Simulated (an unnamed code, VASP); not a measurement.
# Cross-check of WSO between VASP and the unnamed code, part 2 of 2

Wanted: the spread between two codes on one cell, functional and k mesh. The cell is taken from a series of runs on this material, whose earlier steps may have relaxed, scaled, displaced or heated it; both programs get it as it stands.

VASP 6.6.1 and the unnamed code.

So far: Starting point; VASP: single point, PBE; the unnamed code: single point, PBE; Comparison; VASP: single point, r2SCAN.

**6. The unnamed code: single point, r2SCAN**

Level of this step: the unnamed code beside VASP: Kohn-Sham DFT, plane waves, r2SCAN (unnamed code).

The same cell, functional and mesh now go to the unnamed code, which takes its cutoff from its data sets.

The cell is taken from a series of runs on this material, whose earlier steps may have relaxed, scaled, displaced or heated it; both programs get it as it stands.

input.yaml

```yaml
crystal:
  lattice:
    - [3.0054232082, 0.0, 0.0]
    - [-1.5027116041, 2.6027728474, 0.0]
    - [0.0, 0.0, 28.8]
  atoms:
    - { symbol: W, position: [0.3333333333, 0.6666666667, 0.5081420806] }
    - { symbol: O, position: [0.6666666667, 0.3333333333, 0.5486219072] }
    - { symbol: S, position: [0.6666666667, 0.3333333333, 0.4513780928] }
  periodic: [true, true, false]
kpoints:
  mp_grid: { grid: [9, 9, 1] }
  band_path:
    path:
      - [0.0, 0.0, 0.0]
      - [0.5, 0.0, 0.0]
      - [0.3333333333, 0.3333333333, 0.0]
      - [0.05, 0.0, 0.0]
    npoints: 1
hamiltonian:
  xc: r2scan
  pseudopotentials: { kind: paw, paw: { folder: soft_1 } }
scf:
  occupations: { method: fixed }
  n_extra_bands: 5
output:
  eigenvalues: true
  write_density: true
  write_potential: true
  elf: true
  volumetric_format: npy
```

Launch:

```sh
> dft run input.yaml --threads 4 --pin off --max-ram 17510MiB --backend cpu --events-out ev --progress --plain --runs-dir out
```

Numbers of over 12 decimals in the logs are rounded to 6 here.

Output:

```text
[...]
Crystal: 3 atoms, lattice volume = 225.286 Å³
Basis set: ecut = 500 eV, 5817 PW (Γ), exchange–correlation on 96×96×864 points (64 copies of the dense FFT grid, shifted against one another)
Bands: 18, of which v1, the nominal top of the filled ones, is band 13 counted from 1 (12 counted from 0)
Symmetry: 6 space group operations
[...]
k-points: 12 of 81 (time reversal used)
[...]
--- Band table (eV; the first three rows and the last of 12) ---
  k-point 0: bands = [... 9 lower, -9.4853, -8.1722, -8.1722, -5.8412, -3.2989, -3.2989, -2.7704, -2.7704, ... 1 higher]
  k-point 1: bands = [... 9 lower, -9.5339, -8.5593, -8.3545, -6.0941, -3.4700, -3.3310, -2.9951, -2.4757, ... 1 higher]
  k-point 2: bands = [... 9 lower, -10.3444, -8.8481, -8.5740, -6.8629, -3.6926, -3.3832, -2.7658, -1.7927, ... 1 higher]
  k-point 11: bands = [... 9 lower, -11.0737, -10.2173, -9.2199, -6.8194, -4.1812, -2.4741, -1.6118, -0.7797, ... 1 higher]
[key lines of the parts left out:]
SCF converged after 11 iterations
Free energy (F): -11874.100455 eV
Fermi energy:    -5.841176 eV
```

It took 3.9 s on 4 threads of Intel Xeon 6975P-C (Granite Rapids), shared host; peak memory 0.9 GiB.

**7. Side by side**

What differs besides the data sets and the points named for the pairs above, as far as they apply: VASP keeps PBE cores, the unnamed code makes them for the functional; fixed occupations in the unnamed code, narrow Gaussian smearing in VASP; the data sets hold 26 valence electrons in the unnamed code (on its PAW soft_1 files) and 18 in VASP; the cutoff is 500 eV in the unnamed code and 580 eV in VASP. Total energies have different zeros and are not compared.

Compared:

```tsv
quantity	unnamed code	VASP	difference
gap on the k mesh (eV)	1.660	1.614	+0.046
```

A gap on the mesh is an upper bound, since the band edges may lie between its points; neither run holds spin-orbit coupling, which can move the band edges of a compound of W. Where the cell holds vacuum, a pressure given here is an average over it and none of the material.

**8. The unnamed code: single point, PBE, spin-orbit coupling**

With cell and atoms fixed, the geometry can't cause a difference; cores, projectors, grids and the points listed under the comparison can.

The cell is taken from a series of runs on this material, whose earlier steps may have relaxed, scaled, displaced or heated it; both programs get it as it stands.

input.yaml

```yaml
crystal:
  lattice:
    - [3.0054232082, 0.0, 0.0]
    - [-1.5027116041, 2.6027728474, 0.0]
    - [0.0, 0.0, 28.8]
  atoms:
    - { symbol: W, position: [0.3333333333, 0.6666666667, 0.5081420806] }
    - { symbol: O, position: [0.6666666667, 0.3333333333, 0.5486219072] }
    - { symbol: S, position: [0.6666666667, 0.3333333333, 0.4513780928] }
  periodic: [true, true, false]
kpoints:
  mp_grid: { grid: [9, 9, 1] }
  band_path:
    path:
      - [0, 0, 0]
      - [0.5, 0, 0]
      - [0.3333333333333, 0.3333333333333, 0]
      - [0, 0, 0]
    npoints: 10
hamiltonian:
  xc: pbe
  pseudopotentials: { kind: paw_fr, paw: { folder: soft_1 } }
scf:
  occupations: { method: fixed }
  n_extra_bands: 10
magnetization:
  noncollinear: true
  spin_orbit: true
output:
  eigenvalues: true
```

Output:

```text
[...]
non-collinear run that drives no moment, with spin-orbit: no starting moment large enough to seed its density (crystal.atoms[].spin), no starting occupations that ask for one, no magnetisation constraint and no magnetic field, so the semilocal B_xc is pinned to zero
Crystal: 3 atoms, lattice volume = 225.286 Å³
Basis set: ecut = 420 eV, 4249 PW (Γ)
[...]
k-point 1: bands = [... 22 lower, -8.0357, -7.9672, -5.8535, -5.8473, -3.6073, -3.4999, -3.2424, -3.1380, ... 6 higher]
  k-point 2: bands = [... 22 lower, -8.2409, -8.1605, -6.6182, -6.5798, -3.8208, -3.6109, -3.3196, -3.2590, ... 6 higher]
  k-point 11: bands = [... 22 lower, -8.8516, -8.7915, -6.7519, -6.3537, -4.0879, -4.0806, -2.5341, -2.4506, ... 6 higher]
  ° read free of the cell's end (the report's vacuum.weakly_bound_levels)
[key lines of the parts left out:]
SCF converged after 11 iterations
Magnetization: |M| = 0.0000 μB,  M = (+0.0000, +0.0000, +0.0000) μB
Free energy (F): -11881.398071 eV
Fermi energy:    -5.607890 eV
```

The job ended after 13 s (4 threads of Intel Xeon 6975P-C (Granite Rapids), shared host; peak memory 1 GiB).

**9. VASP: single point, PBE, spin-orbit coupling**

The same cell, functional and mesh now go to VASP, with its own data sets.

INCAR

```
SYSTEM = WSO
PREC = Accurate
ENCUT = 520
EDIFF = 1E-06
NELM = 200
ISMEAR = 0
SIGMA = 0.01
LREAL = .FALSE.
ALGO = Normal
GGA = PE
LNONCOLLINEAR = .TRUE.
MAGMOM = 0 0 0 0 0 0 0 0 0
NBANDS = 30
GGA_COMPAT = .FALSE.
LASPH = .TRUE.
LSORBIT = .TRUE.
LMAXMIX = 4
LORBIT = 11
LWAVE = .FALSE.
LCHARG = .FALSE.
ISIF = 2
LDIPOL = .TRUE.
IDIPOL = 3
DIPOL = 0.5 0.5 0.503
LVHAR = .TRUE.
EFERMI = MIDGAP
NELMDL = -8
KPAR = 2
```

POSCAR

```
WSO
1.0
    3.0054232082      0.0000000000      0.0000000000
   -1.5027116041      2.6027728474      0.0000000000
    0.0000000000      0.0000000000     28.8000000000
W O S
1 1 1
Direct
    0.3333333333      0.6666666667      0.5081420806
    0.6666666666      0.3333333334      0.5486219072
    0.6666666666      0.3333333334      0.4513780928
```

KPOINTS

```
Automatic mesh
0
Gamma
9 9 1
0 0 0
```

PAW data sets: W, O and S (PBE family, release 64).

Launch:

```sh
> mpirun -np 2 vasp_ncl
```

Output:

```text
[... set-up lines as in an earlier step ...]
 entering main loop
       N       E                     dE             d eps       ncg     rms          rms(c)
DAV:   1     0.158854157014E+03    0.15885E+03   -0.60469E+03  1188   0.867E+02
DAV:   2    -0.241489934846E+01   -0.16127E+03   -0.14757E+03  1852   0.198E+02
DAV:   3    -0.285353745880E+02   -0.26120E+02   -0.25897E+02  1600   0.948E+01
DAV:   4    -0.291819085908E+02   -0.64653E+00   -0.64087E+00  1586   0.176E+01
[...]
DAV:  27    -0.260686585788E+02   -0.38020E-05   -0.11157E-07  1028   0.121E-03    0.544E-04
DAV:  28    -0.260686597610E+02   -0.11822E-05   -0.23780E-08   962   0.629E-04    0.205E-04
DAV:  29    -0.260686607451E+02   -0.98410E-06   -0.18844E-08   930   0.520E-04
   1 F= -.26068661E+02 E0= -.26068661E+02  d E =0.000000E+00  mag=    -0.0000     0.0000     0.0000
```

Hardware: 2 MPI ranks of Intel Xeon 6975P-C (Granite Rapids), shared host.

Parts of OUTCAR (step 9):

```text
  Total       -0.1531648     -0.1531648     -0.0641751     -0.0000000     -0.0000000      0.0000000
  in kB       -1.0892694     -1.0892694     -0.4563970     -0.0000000     -0.0000000      0.0000000
  external PRESSURE =      -0.8783119 kB  Pullay stress =       0.0000000 kB

 POSITION                                       TOTAL-FORCE (eV/Angst)
 -----------------------------------------------------------------------------------
     -0.00000      1.73518     14.63449        -0.000000     -0.000000     -0.112613
      1.50271      0.86759     15.80031         0.000000      0.000000      0.057167
      1.50271      0.86759     12.99969        -0.000000     -0.000000      0.055446
 -----------------------------------------------------------------------------------
    total drift:                                0.000001     -0.000000     -0.000248

  FREE ENERGIE OF THE ION-ELECTRON SYSTEM (eV)
  ---------------------------------------------------
  free  energy   TOTEN  =       -26.0686607451 eV

  energy  without entropy=      -26.0686607451  energy(sigma->0) =      -26.06866075

 magnetization (x)
# of ion       s       p       d       tot
------------------------------------------
    1        0.000   0.000  -0.000  -0.000
    2        0.000   0.000   0.000   0.000
    3        0.000   0.000   0.000   0.000
--------------------------------------------------
tot          0.000   0.000  -0.000   0.000

 magnetization (y)
# of ion       s       p       d       tot
------------------------------------------
    1        0.000   0.000   0.000   0.000
    2        0.000   0.000   0.000   0.000
    3        0.000   0.000   0.000   0.000
--------------------------------------------------
tot          0.000   0.000   0.000   0.000

 magnetization (z)
# of ion       s       p       d       tot
------------------------------------------
    1        0.000  -0.000  -0.000  -0.000
    2        0.000   0.000   0.000   0.000
    3       -0.000   0.000   0.000   0.000
--------------------------------------------------
tot          0.000  -0.000  -0.000  -0.000

[... 1 part as in an earlier step ...]

[... 2 further parts left out ...]
[key lines of the parts left out:]
E-fermi :  -2.6878
```

**10. Comparison**

What differs besides the data sets and the points named for the pairs above, as far as they apply: spin-orbit coupling enters by fully relativistic files in the unnamed code and inside the spheres in VASP; the data sets hold 26 valence electrons in the unnamed code (on its PAW fully relativistic soft_1 files) and 18 in VASP. Total energies have different zeros and are not compared.

Both answers:

```tsv
quantity	unnamed code	VASP	difference
gap on the k mesh (eV)	1.520	1.473	+0.047
```

A gap on the mesh is an upper bound, since the band edges may lie between its points. Where the cell holds vacuum, a pressure given here is an average over it and none of the material.

**11. Results**

```yaml
difference_in_gap_on_the_k_mesh_single_point_pbe: 0.041 eV
difference_in_gap_on_the_k_mesh_single_point_r2scan: 0.046 eV
difference_in_gap_on_the_k_mesh_single_point_pbe_spin_orbit_coupling: 0.047 eV
```

**Reading.** The difference in gap on the k mesh is 0.047 eV (single point, PBE, spin-orbit coupling), within the 0.08 eV picked in this series as the mark of a large difference. The data sets hold unlike numbers of valence electrons (26 in the unnamed code and 18 in VASP), so part of the differences may come from the potentials. Such differences can come from data sets, numerical settings and the points named under the comparisons, not from the functional's error against experiment.

[Lines on the potential files, build, host, timing and source positions are cut from VASP's logs without a mark.]

[Logs are printed without paths, hosts, clocks, repeated set-up lines and the standing remarks that a program may print on its own settings, such as how far it seeks lower states.]

[Hosts, paths, dates, database ids (printed as entryN), source tags and the programs' standing remarks are cut or masked in the printed files.]

[VASP runs that did not converge can be left out without a line of their own.]
